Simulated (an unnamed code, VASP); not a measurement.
# InS in two plane-wave programs, part 3 of 3

Wanted: the spread between two codes on one cell, functional and k mesh. The cell is taken from a series of runs on this material, whose earlier steps may have relaxed, scaled, displaced or heated it; both programs get it as it stands.

VASP 6.6.1 and the unnamed code.

So far: Set-up; VASP: zone-centre phonons, PBEsol, pair 1; the unnamed code: zone-centre phonons, PBEsol, pair 1; Side by side.

**5. VASP: zone-centre phonons, PBEsol, pair 2**

Level of this step: PBEsol; plane waves and PAW (In_d, S) (VASP).

Second derivatives magnify differences that forces hide, and they need a tight electronic threshold.

Input file INCAR:

```
SYSTEM = InS
PREC = Accurate
ENCUT = 500
EDIFF = 1E-08
NELM = 120
ISMEAR = 0
SIGMA = 0.01
LREAL = .FALSE.
ALGO = Normal
GGA = PS
NBANDS = 25
LORBIT = 11
LWAVE = .FALSE.
LCHARG = .FALSE.
ISIF = 2
IBRION = 8
LASPH = .TRUE.
GGA_COMPAT = .FALSE.
EFERMI = MIDGAP
NELMDL = -8
KPAR = 2
```

Input file POSCAR:

```
InS
1.0
    3.8442011710      0.0000000000      0.0000000000
   -1.9221005855      3.2293005952      0.0000000000
    0.0000000000      0.0000000000     33.7000000000
In S
2 2
Direct
    0.3312661722      0.6625323445      0.3675681239
    0.3312661722      0.6625323445      0.2852508672
    0.6687338277      0.3374676555      0.4038013691
    0.6687338277      0.3374676555      0.2490176220
```

Input file KPOINTS:

```
Automatic mesh
0
Gamma
9 9 1
0 0 0
```

Potentials, in the order of the species: In_d and S (PBE family, release 64).

On the command line:

```console
mpirun -np 2 vasp_std
```

Numbers of over 12 decimals in the logs are rounded to 6 here.

The log of the run:

```text
[banner, memory and clock lines left out]
running    2 mpi-ranks, on    1 nodes
[...]
[... a notice as in an earlier step ...]

 LDA part: xc-table for (Slater+PW92), standard interpolation
 POSCAR, INCAR and KPOINTS ok, starting setup
[...]
entering main loop
       N       E                     dE             d eps       ncg     rms          rms(c)
DAV:   1     0.311504216674E+03    0.31150E+03   -0.14965E+04  1370   0.116E+03
DAV:   2     0.212115978767E+02   -0.29029E+03   -0.28485E+03  1514   0.295E+02
DAV:   3    -0.165883993480E+02   -0.37800E+02   -0.37447E+02  1772   0.131E+02
DAV:   4    -0.174799457033E+02   -0.89155E+00   -0.89057E+00  1538   0.262E+01
[...]
DAV:  30    -0.167732353882E+02   -0.50226E-07    0.51520E-11   954   0.959E-05    0.162E-04
DAV:  31    -0.167732354091E+02   -0.20978E-07    0.13568E-10   982   0.760E-05    0.537E-05
DAV:  32    -0.167732354133E+02   -0.41700E-08    0.25255E-10   882   0.622E-05
   1 F= -.16773235E+02 E0= -.16773235E+02  d E =0.000000E+00
[...]
RMM:  13    -0.102043103228E+00    0.26152E-07   -0.58597E-08  2241   0.245E-05    0.300E-05
RMM:  14    -0.102043119839E+00   -0.16611E-07    0.20718E-08  2320   0.172E-05    0.106E-05
RMM:  15    -0.102043110292E+00    0.95470E-08    0.14041E-08  2434   0.109E-05    0.258E-06
 first order change of Fermi-energy   0.54484E-01
 force on displaced ion       3 direction 2 :   0.000  -6.054  -0.175
 Linear response progress:
  Degree of freedom:   6/  6
       N       E                     dE             d eps       ncg     rms          rms(c)
RMM:   1    -0.140377216479E+00   -0.14038E+00    0.28868E-02  2473   0.197E+00
RMM:   2    -0.137164249603E+00    0.32130E-02   -0.41117E-03  2010   0.661E-01    0.218E-01
RMM:   3    -0.137327212899E+00   -0.16296E-03   -0.15614E-03  2342   0.287E-01    0.708E-02
RMM:   4    -0.137363028291E+00   -0.35815E-04   -0.18226E-04  2351   0.839E-02    0.363E-02
[...]
RMM:  16    -0.137334698547E+00    0.12292E-07   -0.63396E-07  2409   0.691E-05    0.407E-03
RMM:  17    -0.137334706283E+00   -0.77358E-08   -0.10451E-07  2428   0.258E-05    0.408E-03
RMM:  18    -0.137334698347E+00    0.79367E-08    0.73491E-08  2207   0.180E-05    0.405E-03
 first order change of Fermi-energy  -0.83618E+00
 force on displaced ion       3 direction 3 :  -0.000  -0.199  -7.806
 Linear response finished
```

Parts of OUTCAR (step 5):

```text
  Total        0.4488166      1.4852404     -0.0340990      0.0000000      0.0000000      0.0000000
  in kB        1.7188382      5.6880430     -0.1305894      0.0000000      0.0000000      0.0000000
  external PRESSURE =       2.4254306 kB  Pullay stress =       0.0000000 kB

 POSITION                                       TOTAL-FORCE (eV/Angst)
 -----------------------------------------------------------------------------------
     -0.00000      2.13952     12.38705        -0.000000      0.000386     -0.004741
     -0.00000      2.13952      9.61295        -0.000000      0.000386      0.004741
      1.92210      1.08978     13.60811         0.000000     -0.000386      0.003323
      1.92210      1.08978      8.39189         0.000000     -0.000386     -0.003323
 -----------------------------------------------------------------------------------
    total drift:                               -0.000000      0.001220     -0.000264

[... 1 part as in an earlier step ...]

[... 1 further part left out ...]
```

**6. The unnamed code: zone-centre phonons, PBEsol, pair 2**

The same cell, functional and mesh now go to the unnamed code, which takes its cutoff from its data sets.

The cell is taken from a series of runs on this material, whose earlier steps may have relaxed, scaled, displaced or heated it; both programs get it as it stands.

Input file input.yaml:

```yaml
crystal:
  lattice:
    - [3.844201171, 0.0, 0.0]
    - [-1.9221005855, 3.2293005952, 0.0]
    - [0.0, 0.0, 33.7]
  atoms:
    - { symbol: In, position: [0.3312661722, 0.6625323445, 0.3675681239] }
    - { symbol: In, position: [0.3312661722, 0.6625323445, 0.2852508672] }
    - { symbol: S, position: [0.6687338278, 0.3374676555, 0.4038013691] }
    - { symbol: S, position: [0.6687338278, 0.3374676555, 0.249017622] }
  periodic: [true, true, false]
kpoints:
  mp_grid: { grid: [9, 9, 1] }
hamiltonian:
  xc: pbesol
  pseudopotentials: { kind: paw, paw: { folder: soft_1 }, xc_functional: pbe }
scf:
  occupations: { method: fixed }
output:
  eigenvalues: true
phonons:
  method: dfpt
```

On the command line:

```console
dft run input.yaml --threads 4 --pin off --max-ram 16384MiB --backend cpu --events-out ev --progress --plain --runs-dir out
```

The log of the run:

```text
[...]
Crystal: 4 atoms, lattice volume = 418.355 Å³
Basis set: ecut = 420 eV, 8189 PW (Γ), exchange–correlation on 54×54×480 points (8 copies of the dense FFT grid, shifted against one another)
Bands: 23, of which v1, the nominal top of the filled ones, is band 19 counted from 1 (18 counted from 0)
Symmetry: 4 space group operations
[...]
k-point 1: bands = [... 15 lower, -7.4797, -7.2523, -7.1694, -6.5481, -3.8740, -2.4325, -1.1702, -0.5782]
  k-point 2: bands = [... 15 lower, -8.2526, -7.6253, -7.5055, -6.4910, -3.3282, -2.8961, -1.0986, -1.0820]
  k-point 24: bands = [... 15 lower, -8.8444, -8.6054, -8.1371, -6.8272, -3.1711, -2.8571, -1.9765, -0.8102]
[...]
ASR residual: 4.021e-5 → 0.000e0 eV/Å²; symmetrization residual: 1.208e-5 eV/Å²
[...]
ASR residual per site (eV/Å²): 2.08e-5 1.91e-5 4.02e-5 3.80e-5
[...]
[key lines of the parts left out:]
SCF converged after 11 iterations
Free energy (F): -12822.779933 eV
Fermi energy:    -6.491017 eV
```

It took 90 s on 4 threads of Arm Neoverse V1, shared host; peak memory 1.4 GiB.

**7. Differences**

Both answers:

```csv
quantity,unnamed code,VASP,difference
optical mode 1 (cm⁻¹),41.7,39.9,+1.9
optical mode 2 (cm⁻¹),42.5,40.4,+2.1
optical mode 3 (cm⁻¹),135.7,135.2,+0.35 %
optical mode 4 (cm⁻¹),253.6,252.4,+0.48 %
optical mode 5 (cm⁻¹),254.8,253.5,+0.48 %
optical mode 6 (cm⁻¹),255.7,254.3,+0.54 %
optical mode 7 (cm⁻¹),256.8,255.4,+0.55 %
optical mode 8 (cm⁻¹),291.8,291.0,+0.26 %
optical mode 9 (cm⁻¹),299.6,299.8,-0.07 %
```

Modes are paired by rising frequency, not by their patterns, so a pair may set unlike modes beside each other; they are those without the splitting of longitudinal modes. Where the cell holds vacuum, a pressure given here is an average over it and none of the material.

**8. Summary of results**

| Item | Value |
| --- | --- |
| r.m.s. difference of the optical zone-centre modes, each program's sorted by frequency (zone-centre phonons, PBEsol, pair 1) | 0.87 cm⁻¹ |
| r.m.s. difference of the optical zone-centre modes, each program's sorted by frequency (zone-centre phonons, PBEsol, pair 2) | 1.3 cm⁻¹ |
| difference in optical mode 7 (zone-centre phonons, PBEsol, pair 2) | +0.6 % |

**Reading.** The r.m.s. difference of the optical zone-centre modes, each program's sorted by frequency is 0.87 cm⁻¹ (zone-centre phonons, PBEsol, pair 1). Among the rows given in per cent, the largest difference of the zone-centre phonons, PBEsol, pair 2 pair is in optical mode 7, +0.6 %. How closely two codes agree says nothing of how well the functional describes the real material.

[Lines on the potential files, build, host, timing and source positions are cut from VASP's logs without a mark.]

[Logs are printed without paths, hosts, clocks, repeated set-up lines and the standing remarks that a program may print on its own settings, such as how far it seeks lower states.]

[Hosts, paths, dates, database ids (printed as entryN), source tags and the programs' standing remarks are cut or masked in the printed files.]

[VASP runs that did not converge can be left out without a line of their own.]
